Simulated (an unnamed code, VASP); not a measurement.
# TiTe2: VASP beside the unnamed code

One calculation is typed for both programs; each brings its own data sets. How far apart do they land? The cell is taken from a series of runs on this material, whose earlier steps may have relaxed, scaled, displaced or heated it; both programs get it as it stands.

Main program and level: unnamed code; plane waves, with VASP 6.6.1 beside it; PBE.

**1. Set-up**

The cell holds 3 atoms: 1 Ti and 2 Te. Cell: a = 3.754 Å, b = 3.670 Å, c = 30.424 Å, α = 90.0°, β = 90.0°, γ = 120.8°. Vacuum lies along c.

**2. VASP: zone-centre phonons, PBE, pair 1**

Second derivatives magnify differences that forces hide, and they need a tight electronic threshold.

Lines of VASP's logs that name or quote its potential files are left out.

INCAR

```
SYSTEM = TiTe2
PREC = Accurate
ENCUT = 500
EDIFF = 1E-08
NELM = 120
ISMEAR = 1
SIGMA = 0.2
LREAL = .FALSE.
ALGO = Normal
GGA = PE
NBANDS = 18
LASPH = .TRUE.
LORBIT = 11
LWAVE = .FALSE.
LCHARG = .FALSE.
ISIF = 2
IBRION = 8
GGA_COMPAT = .FALSE.
NELMDL = -8
KPAR = 2
```

POSCAR

```
TiTe2
1.0
    3.7539879042      0.0000000000      0.0000000000
   -1.8769939521      3.1535174239      0.0000000000
    0.0000000000      0.0000000000     30.4240000000
Ti Te
1 2
Direct
    0.0000000000      0.0000000000      0.3286878780
    0.3359362933      0.6718725866      0.3867835021
    0.6640637067      0.3281274134      0.2705922539
```

KPOINTS

```
Automatic mesh
0
Gamma
12 12 1
0 0 0
```

The projector-augmented-wave data sets are Ti_sv and Te (PBE family, release 64).

Started as:

```
$ mpirun -np 2 vasp_std
```

Numbers of over 12 decimals in the logs are rounded to 6 here.

Output:

```text
[banner, memory and clock lines left out]
running    2 mpi-ranks, on    1 nodes
 distrk:  each k-point on    1 cores,    2 groups
 distr:  one band on    1 cores,    1 groups

 POSCAR found type information on POSCAR TiTe
 POSCAR found :  2 types and       3 ions
 LDA part: xc-table for (Slater+PW92), standard interpolation
 POSCAR, INCAR and KPOINTS ok, starting setup
 FFT: planning ... GRIDC
 FFT: planning ... GRID_SOFT
 FFT: planning ... GRID
 WAVECAR not read
 entering main loop
       N       E                     dE             d eps       ncg     rms          rms(c)
DAV:   1     0.147630795396E+03    0.14763E+03   -0.99580E+03  1900   0.940E+02
DAV:   2     0.125858575269E+01   -0.14637E+03   -0.14403E+03  2038   0.222E+02
DAV:   3    -0.171973076120E+02   -0.18456E+02   -0.18346E+02  2830   0.708E+01
DAV:   4    -0.182697852253E+02   -0.10725E+01   -0.10681E+01  2100   0.170E+01
DAV:   5    -0.183797893865E+02   -0.11000E+00   -0.10995E+00  2478   0.425E+00
DAV:   6    -0.183807328430E+02   -0.94346E-03   -0.94336E-03  2236   0.513E-01
DAV:   7    -0.183807608636E+02   -0.28021E-04   -0.28020E-04  2402   0.792E-02
DAV:   8    -0.183807610991E+02   -0.23550E-06   -0.23532E-06  2230   0.798E-03    0.121E+01
DAV:   9    -0.183853602866E+02   -0.45992E-02   -0.36649E+01  1854   0.392E+01    0.150E+01
DAV:  10    -0.166384881879E+02    0.17469E+01   -0.37842E+01  1972   0.365E+01    0.620E+00
DAV:  11    -0.162445569860E+02    0.39393E+00   -0.14406E+00  1738   0.849E+00    0.249E+00
DAV:  12    -0.161855205302E+02    0.59036E-01   -0.80649E-01  2150   0.586E+00    0.140E+00
DAV:  13    -0.161760690588E+02    0.94515E-02   -0.19800E-01  1924   0.347E+00    0.740E-01
DAV:  14    -0.161718803259E+02    0.41887E-02   -0.43104E-02  1732   0.160E+00    0.275E-01
[...]
DAV:  25    -0.161714957551E+02   -0.75496E-05   -0.51663E-07  1798   0.412E-03    0.656E-04
DAV:  26    -0.161714981634E+02   -0.24083E-05   -0.50099E-08  1644   0.852E-04    0.999E-04
DAV:  27    -0.161714998590E+02   -0.16955E-05   -0.27210E-08  1574   0.473E-04    0.669E-04
DAV:  28    -0.161715003733E+02   -0.51437E-06   -0.42004E-09  1530   0.331E-04    0.308E-04
DAV:  29    -0.161715007042E+02   -0.33087E-06   -0.54619E-09  1502   0.414E-04    0.186E-04
DAV:  30    -0.161715007726E+02   -0.68433E-07   -0.13340E-11  1312   0.132E-04    0.143E-04
DAV:  31    -0.161715007885E+02   -0.15848E-07    0.55136E-10  1038   0.643E-05    0.675E-05
DAV:  32    -0.161715007964E+02   -0.79453E-08    0.57157E-10  1074   0.672E-05
   1 F= -.16171501E+02 E0= -.16173005E+02  d E =0.451208E-02
 Linear response reoptimize wavefunctions to high precision
DAV:   1    -0.161715007996E+02   -0.31150E-08    0.62794E-10  1176   0.378E-05
DAV:   2    -0.161715007995E+02    0.23647E-10    0.66422E-10   992   0.137E-05
 Linear response DOF=           6
 Linear response progress:
  Degree of freedom:   1/  6
       N       E                     dE             d eps       ncg     rms          rms(c)
RMM:   1    -0.749453908533E+00   -0.74945E+00    0.99624E+00  1565   0.134E+02
RMM:   2    -0.705383420518E+00    0.44070E-01   -0.43961E-01  2687   0.511E+00    0.203E-01
RMM:   3    -0.702595741472E+00    0.27877E-02   -0.23503E-02  3025   0.110E+00    0.104E-01
RMM:   4    -0.702982740121E+00   -0.38700E-03   -0.16015E-02  3605   0.499E-01    0.384E-02
RMM:   5    -0.704313935324E+00   -0.13312E-02   -0.10280E-03  3690   0.167E-01    0.181E-02
RMM:   6    -0.705002294150E+00   -0.68836E-03   -0.30264E-04  3633   0.758E-02    0.968E-03
RMM:   7    -0.705000389745E+00    0.19044E-05   -0.53966E-05  3680   0.353E-02    0.326E-03
RMM:   8    -0.704950719144E+00    0.49671E-04   -0.17372E-05  3907   0.173E-02    0.122E-03
RMM:   9    -0.704980472005E+00   -0.29753E-04   -0.76018E-06  3940   0.838E-03    0.331E-04
RMM:  10    -0.704976233611E+00    0.42384E-05   -0.46887E-06  4034   0.463E-03    0.196E-04
RMM:  11    -0.704984410012E+00   -0.81764E-05   -0.35727E-06  3997   0.285E-03    0.134E-04
RMM:  12    -0.704984635766E+00   -0.22575E-06   -0.29868E-06  4162   0.184E-03    0.974E-05
RMM:  13    -0.704982881944E+00    0.17538E-05   -0.23288E-06  4093   0.132E-03    0.694E-05
RMM:  14    -0.704980684811E+00    0.21971E-05   -0.19169E-06  3874   0.102E-03    0.234E-04
RMM:  15    -0.704981611771E+00   -0.92696E-06   -0.16943E-06  3781   0.805E-04    0.137E-04
RMM:  16    -0.704981856531E+00   -0.24476E-06   -0.14213E-06  4077   0.659E-04    0.138E-04
RMM:  17    -0.704981891032E+00   -0.34501E-07   -0.13079E-06  4224   0.556E-04    0.148E-04
RMM:  18    -0.704981901919E+00   -0.10887E-07   -0.10772E-06  4106   0.485E-04    0.168E-04
RMM:  19    -0.704982137408E+00   -0.23549E-06   -0.10553E-06  3565   0.435E-04    0.143E-04
 first order change of Fermi-energy   0.11157E-02
 force on displaced ion       1 direction 1 :  -4.372   0.000   0.000
 Linear response progress:
  Degree of freedom:   2/  6
       N       E                     dE             d eps       ncg     rms          rms(c)
RMM:   1    -0.746082284984E+00   -0.74608E+00    0.10183E+01  1560   0.135E+02
RMM:   2    -0.702083468187E+00    0.43999E-01   -0.44893E-01  2728   0.537E+00    0.196E-01
RMM:   3    -0.698810003133E+00    0.32735E-02   -0.20895E-02  3034   0.112E+00    0.102E-01
RMM:   4    -0.698970031064E+00   -0.16003E-03   -0.14926E-02  3702   0.512E-01    0.382E-02
[...]
RMM:   5    -0.727581826565E+00   -0.10863E-02   -0.96118E-04  3737   0.154E-01    0.245E-02
RMM:   6    -0.728098876673E+00   -0.51705E-03   -0.35635E-04  3440   0.764E-02    0.350E-03
RMM:   7    -0.728132488302E+00   -0.33612E-04   -0.83669E-05  3988   0.330E-02    0.203E-03
RMM:   8    -0.728143930099E+00   -0.11442E-04   -0.43799E-05  3875   0.183E-02    0.167E-03
RMM:   9    -0.728155120769E+00   -0.11191E-04   -0.28887E-05  3784   0.120E-02    0.104E-03
RMM:  10    -0.728182565588E+00   -0.27445E-04   -0.22406E-05  3795   0.852E-03    0.433E-04
RMM:  11    -0.728182004578E+00    0.56101E-06   -0.17985E-05  3922   0.631E-03    0.222E-04
RMM:  12    -0.728177449076E+00    0.45555E-05   -0.13323E-05  3863   0.507E-03    0.225E-04
RMM:  13    -0.728178837115E+00   -0.13880E-05   -0.10694E-05  3611   0.430E-03    0.114E-04
RMM:  14    -0.728179340805E+00   -0.50369E-06   -0.83760E-06  3722   0.364E-03    0.461E-05
RMM:  15    -0.728179942883E+00   -0.60208E-06   -0.74860E-06  3771   0.315E-03    0.362E-05
RMM:  16    -0.728179605992E+00    0.33689E-06   -0.58893E-06  3805   0.276E-03    0.390E-05
RMM:  17    -0.728179917830E+00   -0.31184E-06   -0.53557E-06  3652   0.248E-03    0.400E-05
 first order change of Fermi-energy  -0.29316E-03
 force on displaced ion       1 direction 3 :  -0.000  -0.417 -10.860
 Linear response progress:
  Degree of freedom:   4/  6
       N       E                     dE             d eps       ncg     rms          rms(c)
RMM:   1    -0.419909583480E-01   -0.41991E-01    0.13451E-02  6374   0.107E+00
RMM:   2    -0.406339507386E-01    0.13570E-02   -0.38955E-03  5486   0.333E-01    0.750E-02
RMM:   3    -0.408165324441E-01   -0.18258E-03   -0.77435E-04  6178   0.127E-01    0.411E-02
RMM:   4    -0.408875314323E-01   -0.70999E-04   -0.14185E-04  6642   0.506E-02    0.316E-02
RMM:   5    -0.410178752299E-01   -0.13034E-03   -0.40337E-05  5975   0.346E-02    0.369E-03
RMM:   6    -0.410131996692E-01    0.46756E-05   -0.11516E-05  6551   0.143E-02    0.284E-03
RMM:   7    -0.410114472969E-01    0.17524E-05   -0.26391E-06  6344   0.757E-03    0.215E-03
RMM:   8    -0.410104154197E-01    0.10319E-05   -0.10888E-06  6283   0.413E-03    0.479E-04
RMM:   9    -0.410106814585E-01   -0.26604E-06   -0.23861E-06  7069   0.195E-03    0.200E-04
RMM:  10    -0.410106646393E-01    0.16819E-07    0.32792E-07  7145   0.897E-04    0.102E-04
RMM:  11    -0.410106928055E-01   -0.28166E-07   -0.71603E-07  7114   0.481E-04    0.369E-05
RMM:  12    -0.410106655960E-01    0.27210E-07    0.38145E-07  7154   0.272E-04    0.137E-05
RMM:  13    -0.410106750993E-01   -0.95034E-08   -0.32539E-07  7186   0.159E-04    0.751E-06
RMM:  14    -0.410106746978E-01    0.40150E-09    0.90834E-08  7053   0.103E-04    0.246E-06
 first order change of Fermi-energy  -0.57531E-03
 force on displaced ion       2 direction 1 :  -3.067  -0.003  -0.001
 Linear response progress:
  Degree of freedom:   5/  6
       N       E                     dE             d eps       ncg     rms          rms(c)
RMM:   1    -0.414257035515E-01   -0.41426E-01    0.98428E-03  3732   0.106E+00
RMM:   2    -0.399033645677E-01    0.15223E-02   -0.38282E-03  3271   0.330E-01    0.685E-02
RMM:   3    -0.400817770734E-01   -0.17841E-03   -0.71551E-04  3550   0.123E-01    0.372E-02
RMM:   4    -0.401554113111E-01   -0.73634E-04   -0.14956E-04  3631   0.568E-02    0.294E-02
RMM:   5    -0.402092114123E-01   -0.53800E-04   -0.43309E-05  3243   0.436E-02    0.266E-02
RMM:   6    -0.402734112320E-01   -0.64200E-04   -0.21571E-05  3066   0.343E-02    0.372E-03
RMM:   7    -0.402705914803E-01    0.28198E-05   -0.84460E-06  3980   0.143E-02    0.238E-03
RMM:   8    -0.402680652177E-01    0.25263E-05   -0.29044E-06  4004   0.523E-03    0.988E-04
RMM:   9    -0.402670898665E-01    0.97535E-06   -0.17683E-06  3956   0.242E-03    0.288E-04
RMM:  10    -0.402668819381E-01    0.20793E-06   -0.19069E-06  4019   0.117E-03    0.134E-04
RMM:  11    -0.402669191032E-01   -0.37165E-07    0.90180E-07  4133   0.601E-04    0.566E-05
RMM:  12    -0.402669268350E-01   -0.77318E-08   -0.64576E-07  4190   0.327E-04    0.229E-05
RMM:  13    -0.402669143883E-01    0.12447E-07    0.19649E-07  4079   0.186E-04    0.121E-05
RMM:  14    -0.402669204129E-01   -0.60247E-08   -0.33814E-07  4223   0.118E-04    0.459E-06
RMM:  15    -0.402669281727E-01   -0.77598E-08   -0.89072E-08  4203   0.787E-05    0.216E-06
 first order change of Fermi-energy  -0.92810E-02
 force on displaced ion       2 direction 2 :  -0.000  -2.982  -0.221
 Linear response progress:
  Degree of freedom:   6/  6
       N       E                     dE             d eps       ncg     rms          rms(c)
RMM:   1    -0.835420161564E-01   -0.83542E-01    0.36263E-02  3671   0.127E+00
RMM:   2    -0.818688021303E-01    0.16732E-02   -0.49485E-03  3337   0.369E-01    0.123E-01
RMM:   3    -0.820664196378E-01   -0.19762E-03   -0.99841E-04  3078   0.214E-01    0.115E-01
RMM:   4    -0.819977274316E-01    0.68692E-04   -0.44277E-04  3062   0.164E-01    0.569E-02
RMM:   5    -0.820134054039E-01   -0.15678E-04   -0.12970E-04  3312   0.697E-02    0.421E-02
RMM:   6    -0.820788388052E-01   -0.65433E-04   -0.47525E-05  3307   0.491E-02    0.101E-02
RMM:   7    -0.820745003645E-01    0.43384E-05   -0.16748E-05  3777   0.232E-02    0.560E-03
RMM:   8    -0.820747605520E-01   -0.26019E-06   -0.44952E-06  4005   0.110E-02    0.345E-03
RMM:   9    -0.820746593706E-01    0.10118E-06   -0.22187E-06  3758   0.559E-03    0.129E-03
RMM:  10    -0.820757245817E-01   -0.10652E-05   -0.12794E-06  3964   0.284E-03    0.605E-04
RMM:  11    -0.820762683266E-01   -0.54374E-06    0.41815E-07  3920   0.151E-03    0.484E-04
RMM:  12    -0.820763293971E-01   -0.61071E-07   -0.32904E-07  3881   0.774E-04    0.133E-04
RMM:  13    -0.820764475737E-01   -0.11818E-06   -0.74535E-07  4065   0.396E-04    0.649E-05
RMM:  14    -0.820767009509E-01   -0.25338E-06   -0.34100E-07  3709   0.275E-04    0.846E-05
RMM:  15    -0.820768883306E-01   -0.18738E-06   -0.46267E-07  3692   0.177E-04    0.344E-05
RMM:  16    -0.820769894654E-01   -0.10113E-06   -0.16962E-07  3813   0.128E-04    0.418E-05
RMM:  17    -0.820770099682E-01   -0.20503E-07   -0.56344E-08  3665   0.113E-04    0.284E-05
RMM:  18    -0.820770282255E-01   -0.18257E-07   -0.75349E-08  3973   0.694E-05    0.148E-05
RMM:  19    -0.820770302148E-01   -0.19893E-08   -0.22098E-08  3836   0.573E-05    0.493E-06
 first order change of Fermi-energy   0.42054E+00
 force on displaced ion       2 direction 3 :   0.000  -0.213  -7.044
 Linear response finished
```

From OUTCAR (step 2):

```text
ion  position               nearest neighbor table
   1  0.000  0.000  0.329-   3 2.76   2 2.76   3 2.78   3 2.78   2 2.78   2 2.78
   2  0.336  0.672  0.387-   1 2.76   1 2.78   1 2.78
   3  0.664  0.328  0.271-   1 2.76   1 2.78   1 2.78

  LATTYP: Found a base centered orthorhombic cell.
 ALAT       =     3.7539879042
 B/A-ratio  =     1.6800892834
 C/A-ratio  =     8.1044480633

 Subroutine GETGRP returns: Found  4 space group operations
 (whereof  2 operations were pure point group operations)

The static configuration has the point symmetry C_1h.
 The point group associated with its full space group is C_2h.

 Found     43 irreducible k-points:

   k-points           NKPTS =     43   k-points in BZ     NKDIM =     43   number of bands    NBANDS=     18

   dimension x,y,z NGX =    28 NGY =   28 NGZ =  224
   dimension x,y,z NGXF=    56 NGYF=   56 NGZF=  448

   ENCUT  =  500.0 eV  36.75 Ry    6.06 a.u.   6.84  6.69 55.47*2*pi/ulx,y,z

   NELECT =      24.0000    total number of electrons

 k-points in reciprocal lattice and weights: Automatic mesh
   0.00000000  0.00000000  0.00000000       0.007
   0.08333333 -0.00000000  0.00000000       0.028
   0.16666667 -0.00000000  0.00000000       0.028
   0.25000000  0.00000000  0.00000000       0.028
   0.33333333 -0.00000000  0.00000000       0.028
   0.41666667  0.00000000  0.00000000       0.028
   0.50000000  0.00000000  0.00000000       0.014
   0.00000000  0.08333333  0.00000000       0.014
   0.08333333  0.08333333  0.00000000       0.028
[...]
0.16666667  0.41666667  0.00000000       0.014
   0.00000000  0.50000000  0.00000000       0.007

 average (electrostatic) potential at core
       1 -83.7170       2 -96.2806       3 -96.2806

  Total        0.2652796      1.0316089      0.0204760      0.0000000      0.0012453      0.0000000
  in kB        1.1800762      4.5890338      0.0910860      0.0000000      0.0055397      0.0000000
  external PRESSURE =       1.9533986 kB  Pullay stress =       0.0000000 kB

  energy-cutoff  :      500.00
  volume of cell :      360.17
      direct lattice vectors                 reciprocal lattice vectors
     3.753987904  0.000000000  0.000000000     0.266383384  0.158553112  0.000000000
    -1.876993952  3.153517424  0.000000000     0.000000000  0.317106223  0.000000000
     0.000000000  0.000000000 30.424000000     0.000000000  0.000000000  0.032868788

 POSITION                                       TOTAL-FORCE (eV/Angst)
 -----------------------------------------------------------------------------------
      0.00000      0.00000     10.00000         0.000000      0.000000      0.000000
      0.00000      2.11876     11.76750         0.000000      0.000471      0.009165
      1.87699      1.03476      8.23250         0.000000     -0.000471     -0.009165
 -----------------------------------------------------------------------------------
    total drift:                               -0.000000      0.000002     -0.000012

 Eigenvectors and eigenvalues of the dynamical matrix
 ----------------------------------------------------

   1 f  =    8.122828 THz    51.037236 2PiTHz  270.948391 cm-1    33.593304 meV
             X         Y         Z           dx          dy          dz
      0.000000  0.000000 10.000000    -0.000000    0.055528    0.915975
      0.000000  2.118762 11.767501    -0.000000   -0.017174   -0.280460
      1.876994  1.034756  8.232499     0.000000   -0.017174   -0.280460

   2 f  =    5.146126 THz    32.334061 2PiTHz  171.656272 cm-1    21.282656 meV
             X         Y         Z           dx          dy          dz
      0.000000  0.000000 10.000000    -0.917999    0.000000   -0.000000
      0.000000  2.118762 11.767501     0.280427   -0.000000   -0.000000
      1.876994  1.034756  8.232499     0.280427   -0.000000    0.000000

   3 f  =    4.882633 THz    30.678488 2PiTHz  162.867105 cm-1    20.192938 meV
             X         Y         Z           dx          dy          dz
      0.000000  0.000000 10.000000     0.000000    0.915435   -0.055752
      0.000000  2.118762 11.767501    -0.000000   -0.281341    0.016809
      1.876994  1.034756  8.232499     0.000000   -0.281341    0.016809

   4 f  =    4.075548 THz    25.607424 2PiTHz  135.945651 cm-1    16.855105 meV
             X         Y         Z           dx          dy          dz
      0.000000  0.000000 10.000000     0.000000   -0.000000    0.000000
      0.000000  2.118762 11.767501    -0.000000   -0.033051   -0.706334
      1.876994  1.034756  8.232499     0.000000    0.033051    0.706334

   5 f  =    2.755047 THz    17.310471 2PiTHz   91.898475 cm-1    11.393954 meV
             X         Y         Z           dx          dy          dz
      0.000000  0.000000 10.000000     0.000000   -0.000000    0.000000
      0.000000  2.118762 11.767501    -0.000000   -0.706334    0.033051
      1.876994  1.034756  8.232499     0.000000    0.706334   -0.033051

   6 f  =    2.753957 THz    17.303619 2PiTHz   91.862102 cm-1    11.389444 meV
             X         Y         Z           dx          dy          dz
      0.000000  0.000000 10.000000     0.000000    0.000000    0.000000
      0.000000  2.118762 11.767501     0.707107   -0.000000    0.000000
      1.876994  1.034756  8.232499    -0.707107    0.000000   -0.000000

   7 f/i=    0.001316 THz     0.008266 2PiTHz    0.043883 cm-1     0.005441 meV
             X         Y         Z           dx          dy          dz
      0.000000  0.000000 10.000000     0.000000    0.087598   -0.387533
      0.000000  2.118762 11.767501     0.000000    0.143096   -0.632926
      1.876994  1.034756  8.232499     0.000000    0.143096   -0.632926

   8 f/i=    0.004943 THz     0.031056 2PiTHz    0.164871 cm-1     0.020441 meV
             X         Y         Z           dx          dy          dz
      0.000000  0.000000 10.000000     0.396583   -0.000000    0.000000
      0.000000  2.118762 11.767501     0.649123   -0.000000    0.000000
      1.876994  1.034756  8.232499     0.649123   -0.000000    0.000000

   9 f/i=    0.006484 THz     0.040738 2PiTHz    0.216274 cm-1     0.026814 meV
             X         Y         Z           dx          dy          dz
      0.000000  0.000000 10.000000     0.000000    0.388873    0.087745
      0.000000  2.118762 11.767501     0.000000    0.632515    0.143051
      1.876994  1.034756  8.232499     0.000000    0.632515    0.143051

 ELASTIC MODULI CONTR FROM IONIC RELAXATION (kBar)
 Direction    XX          YY          ZZ          XY          YZ          ZX
 --------------------------------------------------------------------------------
 XX         -58.7091    -41.9406   -107.6614      0.0000     32.0921     -0.0000
 YY         -41.9406    -65.7487   -115.9046      0.0000    -37.0255     -0.0000
 ZZ        -107.6614   -115.9046   -239.9176      0.0000     -6.4720     -0.0000
 XY           0.0000      0.0000      0.0000    -12.1986      0.0000     34.1416
 YZ          32.0921    -37.0255     -6.4720      0.0000   -117.9743     -0.0000
 ZX          -0.0000     -0.0000     -0.0000     34.1416     -0.0000    -95.5562
 --------------------------------------------------------------------------------
```

This run has no spin polarisation, so a moment on Ti, if there is one, isn't seen.

(Continued in part 2 of 2.)

[Lines on the potential files, build, host, timing and source positions are cut from VASP's logs without a mark.]

[Logs are printed without paths, hosts, clocks, repeated set-up lines and the standing remarks that a program may print on its own settings, such as how far it seeks lower states.]

[Hosts, paths, dates, database ids (printed as entryN), source tags and the programs' standing remarks are cut or masked in the printed files.]

[VASP runs that did not converge can be left out without a line of their own.]
